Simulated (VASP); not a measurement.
Wanted: the native input for a VASP 6.6.1 run.

```
Task                   : single point
Functional             : LDA
Potentials or basis    : VASP PAW LDA potentials, release 64 (Hf_pv, O, H, N, C)
Cutoff                 : 520 eV
k mesh                 : 1 × 1 × 1
Occupations            : gaussian, width 0.02 eV
Spin                   : no spin polarisation
Dipole correction      : no
Further INCAR settings : LREAL = Auto; ALGO = Fast; EDIFF = 1e-06; NBANDS = 48
```

The structure of HfO2H14N2C4 lies in POSCAR:

```
HfH14C4N2O2
1.0
   17.0000000000      0.0000000000      0.0000000000
    0.0000000000     17.0000000000      0.0000000000
    0.0000000000      0.0000000000     17.0000000000
Hf O H N C
1 2 14 2 4
Direct
    0.5674758338      0.4945370671      0.4958446801
    0.6438574701      0.5467186537      0.5603609892
    0.6150148135      0.4337694725      0.4131563433
    0.6718497214      0.5939119994      0.5746415681
    0.6329736973      0.3871864547      0.3864828075
    0.5776898191      0.5897716138      0.3539364354
    0.4782481504      0.5953920144      0.3213578204
    0.5189573426      0.6734690596      0.3786256444
    0.4084208137      0.6531352592      0.4768090322
    0.3723045691      0.5762229856      0.4154764967
    0.3960242559      0.5564145792      0.5161757304
    0.4392133544      0.3999578644      0.4652281505
    0.4429139093      0.3253530607      0.5392297517
    0.3782816059      0.4076913619      0.5500573458
    0.4423762256      0.4404508898      0.6787036075
    0.5070967692      0.3587926476      0.6676520319
    0.5464832129      0.4556759939      0.6793565130
    0.4931926272      0.5693315575      0.4417854868
    0.4984911301      0.4329268203      0.5686570073
    0.5180282714      0.6085241999      0.3715537816
    0.4146123132      0.5894454544      0.4635672715
    0.4376659673      0.3897095734      0.5295421906
    0.4988281168      0.4216114169      0.6517993143
```

The input as run:

INCAR

```
SYSTEM = HfH14C4N2O2
  PREC = Accurate
  ENCUT = 520
  EDIFF = 1E-6
  ISMEAR = 0
  SIGMA = 0.02
  LREAL = Auto
  LASPH = .TRUE.
  NELM = 100
  ALGO = Fast
  ISIF = 2
  LWAVE = .FALSE.
  LCHARG = .FALSE.
  GGA = CA
  NBANDS = 48
```

KPOINTS

```
Automatic mesh
0
G
  1 1 1
  0 0 0
```

Potentials or basis: VASP PAW LDA potentials, release 64 (Hf_pv, O, H, N, C).

Launch:

```bash
$ cat potpaw_LDA.64/Hf_pv/POTCAR potpaw_LDA.64/O/POTCAR potpaw_LDA.64/H/POTCAR potpaw_LDA.64/N/POTCAR potpaw_LDA.64/C/POTCAR > POTCAR
$ mpirun -np 1 vasp_gam > vasp.out
```

Results of the run:

```
Largest force                   : 0.253 eV/Å
Gap between the frontier levels : 3.83 eV
```

Caveat: spin-orbit coupling is left out, which moves the levels of the heavy elements.

It took 9.9 min on 1 thread of Intel(R) Xeon(R) Platinum 8488C (Sapphire Rapids) (shared host), peak memory 2.4 GiB.
